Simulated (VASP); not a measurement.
Output of a VASP run:

**OSZICAR**
```
...
DAV:  11    -0.204902403911E+02    0.17269E-06   -0.49758E-07   848   0.456E-03    0.378E-04
DAV:  12    -0.204902403965E+02   -0.53935E-08   -0.22406E-08   424   0.103E-03
   3 F= -.20490240E+02 E0= -.20490240E+02  d E =-.532406E-01
       N       E                     dE             d eps       ncg     rms          rms(c)
DAV:   1    -0.204907011379E+02   -0.46075E-03   -0.12024E-01   640   0.205E+00    0.271E-01
DAV:   2    -0.204906644745E+02    0.36663E-04   -0.54049E-03   680   0.483E-01    0.111E-01
DAV:   3    -0.204905879021E+02    0.76572E-04   -0.22542E-04  1000   0.974E-02    0.745E-02
DAV:   4    -0.204905405850E+02    0.47317E-04   -0.22633E-04   752   0.881E-02    0.208E-02
DAV:   5    -0.204905340634E+02    0.65215E-05   -0.15953E-05   864   0.258E-02    0.103E-02
DAV:   6    -0.204905282005E+02    0.58629E-05   -0.84687E-06   912   0.155E-02    0.388E-03
DAV:   7    -0.204905265984E+02    0.16020E-05   -0.22000E-06   904   0.807E-03    0.148E-03
DAV:   8    -0.204905259075E+02    0.69090E-06   -0.55881E-07   880   0.344E-03    0.124E-03
DAV:   9    -0.204905257419E+02    0.16559E-06   -0.10204E-07   672   0.186E-03    0.592E-04
DAV:  10    -0.204905257305E+02    0.11442E-07   -0.30410E-08   392   0.904E-04
   4 F= -.20490526E+02 E0= -.20490526E+02  d E =-.535259E-01
       N       E                     dE             d eps       ncg     rms          rms(c)
DAV:   1    -0.205425161958E+02   -0.51990E-01   -0.23255E+00   640   0.120E+01    0.129E+00
DAV:   2    -0.205093860163E+02    0.33130E-01   -0.12739E-01   728   0.244E+00    0.608E-01
DAV:   3    -0.205026483061E+02    0.67377E-02   -0.14435E-02   880   0.761E-01    0.285E-01
DAV:   4    -0.204998586378E+02    0.27897E-02   -0.56449E-03   848   0.494E-01    0.974E-02
DAV:   5    -0.204992854196E+02    0.57322E-03   -0.77893E-04   840   0.160E-01    0.513E-02
DAV:   6    -0.204988564005E+02    0.42902E-03   -0.35412E-04   864   0.100E-01    0.205E-02
DAV:   7    -0.204987449793E+02    0.11142E-03   -0.11106E-04   936   0.544E-02    0.135E-02
DAV:   8    -0.204987171427E+02    0.27837E-04   -0.26648E-05   920   0.267E-02    0.709E-03
DAV:   9    -0.204987138536E+02    0.32891E-05   -0.58042E-06  1000   0.120E-02    0.203E-03
DAV:  10    -0.204987137424E+02    0.11122E-06   -0.37163E-07   880   0.370E-03    0.161E-03
DAV:  11    -0.204987137614E+02   -0.19035E-07   -0.23796E-08   536   0.111E-03
   5 F= -.20498714E+02 E0= -.20498714E+02  d E =-.818803E-02
       N       E                     dE             d eps       ncg     rms          rms(c)
DAV:   1    -0.205209181088E+02   -0.22204E-01   -0.10989E+00   640   0.826E+00    0.881E-01
DAV:   2    -0.205053217587E+02    0.15596E-01   -0.60728E-02   744   0.168E+00    0.420E-01
DAV:   3    -0.205021799406E+02    0.31418E-02   -0.66203E-03   856   0.520E-01    0.195E-01
DAV:   4    -0.205007951622E+02    0.13848E-02   -0.27055E-03   840   0.341E-01    0.679E-02
DAV:   5    -0.205004758515E+02    0.31931E-03   -0.38351E-04   872   0.110E-01    0.351E-02
DAV:   6    -0.205002386055E+02    0.23725E-03   -0.18568E-04   880   0.670E-02    0.141E-02
DAV:   7    -0.205001779754E+02    0.60630E-04   -0.58745E-05   944   0.371E-02    0.934E-03
DAV:   8    -0.205001639819E+02    0.13993E-04   -0.12913E-05   912   0.178E-02    0.481E-03
DAV:   9    -0.205001622867E+02    0.16951E-05   -0.28872E-06  1000   0.824E-03    0.134E-03
DAV:  10    -0.205001622426E+02    0.44087E-07   -0.15516E-07   704   0.240E-03
   6 F= -.20500162E+02 E0= -.20500162E+02  d E =-.963651E-02
```

File OUTCAR:
```
------------------------ aborting loop because EDIFF is reached ----------------------------------------
  FORCE on cell =-STRESS in cart. coord.  units (eV):
  Direction    XX          YY          ZZ          XY          YZ          ZX
  --------------------------------------------------------------------------------------
  Total        0.0098764      0.0098764     -0.0186603      0.0000000      0.0000000      0.0000000
  in kB        0.1680204      0.1680204     -0.3174530      0.0000000      0.0000000      0.0000000
  external PRESSURE =       0.0061959 kB  Pullay stress =       0.0000000 kB
  volume of cell :       94.18
      direct lattice vectors                 reciprocal lattice vectors
     1.859457813 -3.220675423  0.000000000     0.268895587 -0.155246939 -0.000000000
     1.859457813  3.220675423 -0.000000000     0.268895587  0.155246939  0.000000000
     0.000000000 -0.000000000  7.862952094     0.000000000  0.000000000  0.127178697
 POSITION                                       TOTAL-FORCE (eV/Angst)
 -----------------------------------------------------------------------------------
      0.00000     -0.00000      7.86295        -0.000000      0.000000      0.000000
      1.85946      1.07356      1.44850         0.000000      0.000000      0.009178
      1.85946     -1.07356      6.41446         0.000000     -0.000000     -0.009178
 -----------------------------------------------------------------------------------
    total drift:                                0.000000      0.000000      0.000000
  FREE ENERGIE OF THE ION-ELECTRON SYSTEM (eV)
  ---------------------------------------------------
  free  energy   TOTEN  =       -20.5001622426 eV

  energy  without entropy=      -20.5001622426  energy(sigma->0) =      -20.50016224

 reached required accuracy - stopping structural energy minimisation
```
(Selected blocks of OUTCAR.)

File POSCAR:
```
ZrS2
1
    1.8989101780    -3.2890089310     0.0000000000
    1.8989101780     3.2890089310     0.0000000000
    0.0000000000     0.0000000000     7.5396197530
Zr S
1 2
Direct
  0.0000000000   0.0000000000   0.0000000000
  0.3333330000   0.6666670000   0.1954518016
  0.6666670000   0.3333330000   0.8045481984
```

Question: Write an INCAR and KPOINTS that could have produced this output.

Answer: One answer among several that fit: the input of the run itself, RPBE GGA, plane waves, VASP's PBE PAW potentials (set 64).

INCAR:
```
# general
SYSTEM  = ZrS2
PREC    = Accurate
ENCUT   = 520
LREAL   = .False.   # projection in real space or not
LASPH   = .True.

# electronic loop
EDIFF   = 1E-7   # SCF stop (eV)
NELM    = 100   # most electronic steps
ALGO    = Normal
LMAXMIX = 4

# smearing
ISMEAR  = 0   # Gaussian
SIGMA   = 0.05   # width (eV)

# functional
GGA     = RP

# ions
IBRION  = 2   # conjugate gradients
NSW     = 30   # most ionic steps
ISIF    = 4   # ions and shape, fixed volume
EDIFFG  = -0.01

# output
LWAVE   = .False.
LCHARG  = .False.
```

File KPOINTS:
```
kpoints
0
G
7 7 3
```

POTCAR, in this order: Zr_sv S (PBE.64 set). Program: vasp_std.

Without a dispersion term in the relaxation, distances and binding between the weakly bound layers, chains or molecules are unreliable, and so is what depends on them.

The compound is ZrS2 in the 1T layered structure. This cell is one point of a volume scan, at 1.06 of the reference volume. Symmetry was kept, so distortions that lower it aren't found.
